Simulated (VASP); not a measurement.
All values below come from PBEsol GGA, VASP's PBE PAW potentials (set 64) (plane waves; VASP 6.6.1).

The input files of a VASP run:

### KPOINTS
```
Automatic mesh
0
Gamma
11 11 11
0 0 0
```

POSCAR:
```
HgS
1
    0.0000000000     2.8264608439     2.8264608439
    2.8264608439     0.0000000000     2.8264608439
    2.8264608439     2.8264608439    -0.0000000000
Hg S
1 1
Direct
  0.0000000000   0.0000000000   0.0000000000
  0.2500000000   0.2500000000   0.2500000000
```

### INCAR
```
LWAVE = .False.
PSTRESS = 100   # kbar
LREAL = .False.   # projection in real space or not
ALGO = Normal   # blocked Davidson
EDIFF = 1E-6
ISIF = 3   # ions, shape and volume
EDIFFG = -0.02   # ionic stop
GGA = PS   # PBEsol
SIGMA = 0.1   # width (eV)
ISMEAR = 1
NSW = 40   # most ionic steps
LCHARG = .False.
PREC = Accurate
ENCUT = 500   # plane-wave cut-off (eV)
NELM = 100
IBRION = 2   # conjugate gradients
SYSTEM = HgS
LMAXMIX = 6
LASPH = .True.
```

POTCAR, in this order: Hg S (PBE.64 set). Program: vasp_std.

The run wrote:

OUTCAR:
```
 ion  position               nearest neighbor table
   1  0.000  0.000  0.000-   2 2.45   2 2.45   2 2.45   2 2.45
   2  0.250  0.250  0.250-   1 2.45   1 2.45   1 2.45   1 2.45
  LATTYP: Found a face centered cubic cell.
 ALAT       =     5.6529216878
 Subroutine PRICEL returns:
 Original cell was already a primitive cell.
 Subroutine GETGRP returns: Found 24 space group operations
The static configuration has the point symmetry T_d .
The dynamic configuration has the point symmetry T_d .
 Subroutine INISYM returns: Found 24 space group operations
 Subroutine IBZKPT returns following result:
 Found     56 irreducible k-points:

 Following reciprocal coordinates:
            Coordinates               Weight
  0.000000  0.000000  0.000000      1.000000
  0.090909  0.000000  0.000000      8.000000
  0.181818  0.000000  0.000000      8.000000
  0.272727  0.000000  0.000000      8.000000
  0.363636  0.000000  0.000000      8.000000
  0.454545  0.000000  0.000000      8.000000
  0.090909  0.090909  0.000000      6.000000
  0.181818  0.090909  0.000000     24.000000
  0.272727  0.090909  0.000000     24.000000
  0.363636  0.090909  0.000000     24.000000
  0.454545  0.090909  0.000000     24.000000
 -0.454545  0.090909  0.000000     24.000000
 -0.363636  0.090909  0.000000     24.000000
 -0.272727  0.090909  0.000000     24.000000
 -0.181818  0.090909  0.000000     24.000000
 -0.090909  0.090909  0.000000     12.000000
  0.181818  0.181818  0.000000      6.000000
  0.272727  0.181818  0.000000     24.000000
  0.363636  0.181818  0.000000     24.000000
  0.454545  0.181818  0.000000     24.000000
 -0.454545  0.181818  0.000000     24.000000
 -0.363636  0.181818  0.000000     24.000000
 -0.272727  0.181818  0.000000     24.000000
 -0.181818  0.181818  0.000000     12.000000
...
```

**OSZICAR**
```
       N       E                     dE             d eps       ncg     rms          rms(c)
DAV:   1     0.118481875286E+03    0.11848E+03   -0.89704E+03  1472   0.124E+03
DAV:   2    -0.683980428485E+00   -0.11917E+03   -0.11321E+03  1616   0.295E+02
DAV:   3    -0.551491962955E+01   -0.48309E+01   -0.48106E+01  1791   0.614E+01
DAV:   4    -0.555068174158E+01   -0.35762E-01   -0.35748E-01  1571   0.552E+00
DAV:   5    -0.555116838914E+01   -0.48665E-03   -0.48664E-03  1771   0.642E-01    0.141E+01
DAV:   6    -0.513451246414E+01    0.41666E+00   -0.88430E-01  2164   0.155E+01    0.102E+01
DAV:   7    -0.511884159325E+01    0.15671E-01   -0.20756E-01  1511   0.404E+00    0.364E+00
DAV:   8    -0.511481296412E+01    0.40286E-02   -0.29106E-02  1556   0.261E+00    0.308E-01
DAV:   9    -0.511447446996E+01    0.33849E-03   -0.26140E-03  1701   0.878E-01    0.851E-02
DAV:  10    -0.511448902309E+01   -0.14553E-04   -0.15582E-04  1551   0.130E-01    0.489E-02
DAV:  11    -0.511449592335E+01   -0.69003E-05   -0.32700E-05  1799   0.817E-02    0.184E-02
DAV:  12    -0.511449542998E+01    0.49337E-06   -0.55673E-06  1576   0.299E-02
   1 F= -.22957988E+01 E0= -.22958520E+01  d E =-.229580E+01
```

**OUTCAR**
```
------------------------ aborting loop because EDIFF is reached ----------------------------------------
  FORCE on cell =-STRESS in cart. coord.  units (eV):
  Direction    XX          YY          ZZ          XY          YZ          ZX
  --------------------------------------------------------------------------------------
  Total        2.7990357      2.7990357      2.7990357      0.0000000      0.0000000      0.0000000
  in kB       99.3024808     99.3024808     99.3024808      0.0000000      0.0000000      0.0000000
  external PRESSURE =      -0.6975192 kB  Pullay stress =     100.0000000 kB
  volume of cell :       45.16
      direct lattice vectors                 reciprocal lattice vectors
     0.000000000  2.826460844  2.826460844    -0.176899673  0.176899673  0.176899673
     2.826460844  0.000000000  2.826460844     0.176899673 -0.176899673  0.176899673
     2.826460844  2.826460844  0.000000000     0.176899673  0.176899673 -0.176899673
  FREE ENERGIE OF THE ION-ELECTRON SYSTEM (eV)
  ---------------------------------------------------
  free  energy   TOTEN  =        -5.1144954300 eV

  energy  without entropy=       -5.1146549865  energy(sigma->0) =       -5.11454862
  enthalpy is  TOTEN    =        -2.2957988184 eV   P V=        2.8186966116

 reached required accuracy - stopping structural energy minimisation
```
(Selected blocks of OUTCAR.)

The structure was generated: HgS was put into the zinc blende type (F-43m), which need not be its known phase. It was relaxed first under an external pressure of 10 GPa.
